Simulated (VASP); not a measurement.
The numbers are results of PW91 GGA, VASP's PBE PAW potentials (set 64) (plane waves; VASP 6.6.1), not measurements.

VASP input:

**POSCAR**
```
PbI2
1
    2.3560926111    -4.0808722808     0.0000000000
    2.3560926111     4.0808722808     0.0000000000
    0.0000000000     0.0000000000     7.6826922278
Pb I
1 2
Direct
  0.0000000000   1.0000000000   0.0000000000
  0.3333330000   0.6666670000   0.2451645929
  0.6666670000   0.3333330000   0.7548354071
```

### INCAR
```
ALGO = Normal
EDIFF = 1E-7
EDIFFG = -0.01
ENCUT = 520
GGA = 91
IBRION = 2
ISIF = 4
ISMEAR = 0
LASPH = .TRUE.
LCHARG = .FALSE.
LMAXMIX = 4
LREAL = .FALSE.
LWAVE = .FALSE.
NELM = 100
NSW = 30
PREC = Accurate
SIGMA = 0.05
SYSTEM = PbI2
```

KPOINTS:
```
Automatic mesh
0
Gamma
6 6 3
0 0 0
```

POTCAR, in this order: Pb_d I (PBE.64 set). Program: vasp_std.

What VASP printed:

### OUTCAR
```
 ion  position               nearest neighbor table
   1  0.000  0.000  0.000-   2 3.31   3 3.31   3 3.31   2 3.31   3 3.31   2 3.31
   2  0.333  0.667  0.245-   1 3.31   1 3.31   1 3.31
   3  0.667  0.333  0.755-   1 3.31   1 3.31   1 3.31
  LATTYP: Found a hexagonal cell.
 ALAT       =     4.7121853703
 C/A-ratio  =     1.6303883706
 Subroutine PRICEL returns:
 Original cell was already a primitive cell.
 Subroutine GETGRP returns: Found 12 space group operations
The static configuration has the point symmetry D_3d.
The dynamic configuration has the point symmetry D_3d.
 Subroutine INISYM returns: Found 12 space group operations
 Subroutine IBZKPT returns following result:
 Found     17 irreducible k-points:

 Following reciprocal coordinates:
            Coordinates               Weight
  0.000000  0.000000  0.000000      1.000000
  0.166667  0.000000  0.000000      6.000000
  0.333333  0.000000  0.000000      6.000000
  0.500000  0.000000  0.000000      3.000000
  0.166667  0.166667  0.000000      6.000000
  0.333333  0.166667  0.000000     12.000000
  0.333333  0.333333  0.000000      2.000000
  0.000000  0.000000  0.333333      2.000000
  0.166667  0.000000  0.333333      6.000000
  0.000000  0.166667  0.333333      6.000000
  0.333333  0.000000  0.333333      6.000000
  0.000000  0.333333  0.333333      6.000000
  0.500000  0.000000  0.333333      6.000000
  0.166667  0.166667  0.333333     12.000000
  0.333333  0.166667  0.333333     12.000000
 -0.166667  0.500000  0.333333     12.000000
  0.333333  0.333333  0.333333      4.000000
   k-points           NKPTS =     17   k-points in BZ     NKDIM =     17   number of bands    NBANDS=     18
   number of dos      NEDOS =    301   number of ions     NIONS =      3
   total plane-waves  NPLWV =  77760
   dimension x,y,z NGX =    36 NGY =   36 NGZ =   60
   dimension x,y,z NGXF=    72 NGYF=   72 NGZF=  120
   ions per type =               1   2
   PREC   = accura    normal or accurate (medium, high low for compatibility)
   ISTART =      0    job   : 0-new  1-cont  2-samecut
   ICHARG =      2    charge: 1-file 2-atom 10-const
   ISPIN  =      1    spin polarized calculation?
   LNONCOLLINEAR =      F non collinear calculations
   LSORBIT =      F    spin-orbit coupling
   INIWAV =      1    electr: 0-lowe 1-rand  2-diag
   ENCUT  =  520.0 eV  38.22 Ry    6.18 a.u.   8.76  8.76 14.28*2*pi/ulx,y,z
   NELM   =    100;   NELMIN=  2; NELMDL= -5     # of ELM steps
   EDIFF  = 0.1E-06   stopping-criterion for ELM
   LREAL  =      F    real-space projection
   NLSPLINE    = F    spline interpolate recip. space projectors
   LMAXMIX     =    4 max onsite mixed and CHGCAR
   VOSKOWN=      0    Vosko Wilk Nusair interpolation
   EDIFFG = -.1E-01   stopping-criterion for IOM
   NSW    =     30    number of steps for IOM
   NBLOCK =      1;   KBLOCK =     30    inner block; outer block
   IBRION =      2    ionic relax: 0-MD 1-quasi-New 2-CG
   NFREE  =      1    steps in history (QN), initial steepest desc. (CG)
   ISIF   =      4    stress and relaxation
   ISYM   =      2    0-nonsym 1-usesym 2-fastsym
   TEIN   =    0.0    initial temperature
   TEBEG  =    0.0;   TEEND  =   0.0 temperature during run
   SMASS  =  -3.00    Nose mass-parameter (am)
   PSTRESS=    0.0 pullay stress
   NELECT =      28.0000    total number of electrons
   EFERMI =   0.00;   METHOD = LEGACY
   ISMEAR =     0;   SIGMA  =   0.05  broadening in eV -4-tet -1-fermi 0-gaus
   IALGO  =     38    algorithm
   LDIAG  =      T    sub-space diagonalisation (order eigenvalues)
   IMIX   =      4    mixing-type and parameters
     AMIX     =   0.40;   BMIX     =  1.00
     AMIX_MAG =   1.60;   BMIX_MAG =  1.00
     AMIN     =   0.10
...
```

File OSZICAR:
```
       N       E                     dE             d eps       ncg     rms          rms(c)
DAV:   1     0.234560986703E+03    0.23456E+03   -0.11617E+04   612   0.133E+03
DAV:   2     0.131502219964E+02   -0.22141E+03   -0.21497E+03   724   0.317E+02
DAV:   3    -0.819778012390E+01   -0.21348E+02   -0.20786E+02   770   0.105E+02
DAV:   4    -0.894608369755E+01   -0.74830E+00   -0.74767E+00   838   0.257E+01
DAV:   5    -0.895888031469E+01   -0.12797E-01   -0.12796E-01   748   0.287E+00    0.300E+00
DAV:   6    -0.869306144743E+01    0.26582E+00   -0.68438E-01   736   0.659E+00    0.207E+00
DAV:   7    -0.868236537909E+01    0.10696E-01   -0.22879E-01   720   0.282E+00    0.108E+00
DAV:   8    -0.868541955689E+01   -0.30542E-02   -0.27164E-02   634   0.157E+00    0.229E-01
DAV:   9    -0.868531957794E+01    0.99979E-04   -0.53638E-03   668   0.567E-01    0.827E-02
DAV:  10    -0.868543456529E+01   -0.11499E-03   -0.65657E-04   654   0.231E-01    0.391E-02
DAV:  11    -0.868546785568E+01   -0.33290E-04   -0.83166E-05   658   0.593E-02    0.128E-02
DAV:  12    -0.868546705849E+01    0.79719E-06   -0.13786E-05   772   0.265E-02    0.538E-03
DAV:  13    -0.868546748558E+01   -0.42709E-06   -0.22952E-06   640   0.839E-03    0.599E-03
DAV:  14    -0.868546744327E+01    0.42305E-07   -0.45629E-07   628   0.598E-03
   1 F= -.86854674E+01 E0= -.86854674E+01  d E =-.868547E+01
       N       E                     dE             d eps       ncg     rms          rms(c)
DAV:   1    -0.868736359144E+01   -0.18961E-02   -0.94523E-02   612   0.141E+00    0.114E-01
DAV:   2    -0.868766263601E+01   -0.29904E-03   -0.37982E-03   644   0.416E-01    0.390E-02
DAV:   3    -0.868764549295E+01    0.17143E-04   -0.93620E-05   720   0.838E-02    0.293E-02
DAV:   4    -0.868763603949E+01    0.94535E-05   -0.26599E-05   742   0.472E-02    0.120E-02
DAV:   5    -0.868763649172E+01   -0.45223E-06   -0.61932E-06   756   0.197E-02    0.360E-03
DAV:   6    -0.868763658190E+01   -0.90175E-07   -0.35129E-07   624   0.494E-03
   2 F= -.86876366E+01 E0= -.86876366E+01  d E =-.216914E-02
       N       E                     dE             d eps       ncg     rms          rms(c)
DAV:   1    -0.868973816332E+01   -0.21017E-02   -0.84995E-01   612   0.423E+00    0.351E-01
DAV:   2    -0.869244698797E+01   -0.27088E-02   -0.34323E-02   636   0.123E+00    0.116E-01
DAV:   3    -0.869229446397E+01    0.15252E-03   -0.85795E-04   728   0.253E-01    0.870E-02
DAV:   4    -0.869219914871E+01    0.95315E-04   -0.24361E-04   756   0.145E-01    0.350E-02
DAV:   5    -0.869220015870E+01   -0.10100E-05   -0.57147E-05   706   0.593E-02    0.103E-02
DAV:   6    -0.869220069008E+01   -0.53138E-06   -0.34862E-06   768   0.155E-02    0.912E-03
DAV:   7    -0.869220113171E+01   -0.44163E-06   -0.60632E-07   620   0.561E-03    0.258E-03
DAV:   8    -0.869220128601E+01   -0.15430E-06   -0.23058E-07   524   0.392E-03    0.551E-04
DAV:   9    -0.869220133165E+01   -0.45635E-07   -0.10905E-07   422   0.229E-03
   3 F= -.86922013E+01 E0= -.86922013E+01  d E =-.673389E-02
       N       E                     dE             d eps       ncg     rms          rms(c)
DAV:   1    -0.868223655744E+01    0.99647E-02   -0.33953E+00   612   0.849E+00    0.735E-01
DAV:   2    -0.869333360390E+01   -0.11097E-01   -0.13953E-01   634   0.242E+00    0.233E-01
DAV:   3    -0.869273060823E+01    0.60300E-03   -0.34149E-03   730   0.500E-01    0.176E-01
DAV:   4    -0.869231859055E+01    0.41202E-03   -0.10128E-03   736   0.283E-01    0.706E-02
DAV:   5    -0.869231984180E+01   -0.12512E-05   -0.23320E-04   670   0.117E-01    0.197E-02
DAV:   6    -0.869232142477E+01   -0.15830E-05   -0.14138E-05   776   0.327E-02    0.175E-02
DAV:   7    -0.869232298126E+01   -0.15565E-05   -0.25713E-06   620   0.116E-02    0.526E-03
DAV:   8    -0.869232368498E+01   -0.70371E-06   -0.10063E-06   666   0.814E-03    0.133E-03
DAV:   9    -0.869232381855E+01   -0.13357E-06   -0.54382E-07   500   0.472E-03    0.634E-04
DAV:  10    -0.869232379645E+01    0.22098E-07   -0.29429E-08   390   0.211E-03
   4 F= -.86923238E+01 E0= -.86923238E+01  d E =-.685635E-02
       N       E                     dE             d eps       ncg     rms          rms(c)
DAV:   1    -0.869135090896E+01    0.97291E-03   -0.83525E-01   612   0.421E+00    0.332E-01
DAV:   2    -0.869406541107E+01   -0.27145E-02   -0.34108E-02   650   0.120E+00    0.117E-01
DAV:   3    -0.869389321747E+01    0.17219E-03   -0.83864E-04   722   0.234E-01    0.884E-02
DAV:   4    -0.869379574709E+01    0.97470E-04   -0.25409E-04   716   0.123E-01    0.361E-02
DAV:   5    -0.869379245108E+01    0.32960E-05   -0.53046E-05   702   0.567E-02    0.118E-02
DAV:   6    -0.869379257502E+01   -0.12394E-06   -0.30958E-06   830   0.152E-02    0.108E-02
DAV:   7    -0.869379273107E+01   -0.15605E-06   -0.67801E-07   614   0.589E-03    0.144E-03
DAV:   8    -0.869379281775E+01   -0.86681E-07   -0.18810E-07   526   0.325E-03
   5 F= -.86937928E+01 E0= -.86937928E+01  d E =-.832537E-02
       N       E                     dE             d eps       ncg     rms          rms(c)
DAV:   1    -0.869786980543E+01   -0.40771E-02   -0.22399E-01   614   0.340E+00    0.321E-01
DAV:   2    -0.869578485396E+01    0.20850E-02   -0.81669E-03   676   0.843E-01    0.176E-01
DAV:   3    -0.869462181458E+01    0.11630E-02   -0.16171E-03   684   0.389E-01    0.837E-02
DAV:   4    -0.869447596986E+01    0.14584E-03   -0.41354E-04   874   0.233E-01    0.152E-02
DAV:   5    -0.869448262401E+01   -0.66541E-05   -0.39752E-05   734   0.520E-02    0.120E-02
DAV:   6    -0.869448599927E+01   -0.33753E-05   -0.30404E-06   640   0.135E-02    0.349E-03
DAV:   7    -0.869448738984E+01   -0.13906E-05   -0.12285E-06   678   0.874E-03    0.190E-03
DAV:   8    -0.869448763016E+01   -0.24031E-06   -0.42617E-07   504   0.442E-03    0.557E-04
DAV:   9    -0.869448762338E+01    0.67803E-08   -0.46201E-08   404   0.268E-03
   6 F= -.86944876E+01 E0= -.86944876E+01  d E =-.694806E-03
       N       E                     dE             d eps       ncg     rms          rms(c)
DAV:   1    -0.872071439009E+01   -0.26227E-01   -0.16740E+00   614   0.923E+00    0.884E-01
DAV:   2    -0.870505544271E+01    0.15659E-01   -0.61527E-02   668   0.221E+00    0.481E-01
DAV:   3    -0.869641457111E+01    0.86409E-02   -0.11926E-02   686   0.794E-01    0.232E-01
DAV:   4    -0.869520805455E+01    0.12065E-02   -0.29985E-03   828   0.521E-01    0.402E-02
DAV:   5    -0.869525947382E+01   -0.51419E-04   -0.28451E-04   676   0.147E-01    0.338E-02
DAV:   6    -0.869528635903E+01   -0.26885E-04   -0.24074E-05   624   0.376E-02    0.102E-02
DAV:   7    -0.869529794340E+01   -0.11584E-04   -0.10342E-05   668   0.267E-02    0.501E-03
DAV:   8    -0.869529968087E+01   -0.17375E-05   -0.36141E-06   642   0.133E-02    0.158E-03
DAV:   9    -0.869529972101E+01   -0.40140E-07   -0.35656E-07   562   0.741E-03
   7 F= -.86952997E+01 E0= -.86952997E+01  d E =-.150690E-02
```

### OUTCAR
```
------------------------ aborting loop because EDIFF is reached ----------------------------------------
  FORCE on cell =-STRESS in cart. coord.  units (eV):
  Direction    XX          YY          ZZ          XY          YZ          ZX
  --------------------------------------------------------------------------------------
  Total        0.0368730      0.0368730      0.0363680      0.0000000     -0.0000000     -0.0000000
  in kB        0.3998804      0.3998804      0.3944037      0.0000000     -0.0000000     -0.0000000
  external PRESSURE =       0.3980548 kB  Pullay stress =       0.0000000 kB
  volume of cell :      147.74
      direct lattice vectors                 reciprocal lattice vectors
     2.332577609 -4.040143071  0.000000000     0.214355140 -0.123757994  0.000000000
     2.332577609  4.040143071 -0.000000000     0.214355140  0.123757994 -0.000000000
    -0.000000000  0.000000000  7.838373402    -0.000000000  0.000000000  0.127577489
  FREE ENERGIE OF THE ION-ELECTRON SYSTEM (eV)
  ---------------------------------------------------
  free  energy   TOTEN  =        -8.6952997210 eV

  energy  without entropy=       -8.6952997210  energy(sigma->0) =       -8.69529972

 reached required accuracy - stopping structural energy minimisation
```
(Selected blocks of OUTCAR.)

File CONTCAR:
```
PbI2
   1.00000000000000
     2.3325776092369077   -4.0401430708893438    0.0000000000000000
     2.3325776092369077    4.0401430708893438   -0.0000000000000000
    -0.0000000000000000    0.0000000000000000    7.8383734022595135
  Pb              I
     1     2
Direct
     0.0000000000000000    0.0000000000000000    0.0000000000000000
     0.3333330000000032    0.6666669999999968    0.2374126214403890
     0.6666669999999968    0.3333330000000032    0.7625873785596110
```

Without a dispersion term in the relaxation, distances and binding between the weakly bound layers, chains or molecules are unreliable, and so is what depends on them.

The compound is PbI2 in the 1T layered structure. This cell is one point of a volume scan, at 1.03 of the reference volume. Symmetry was kept, so distortions that lower it aren't found.
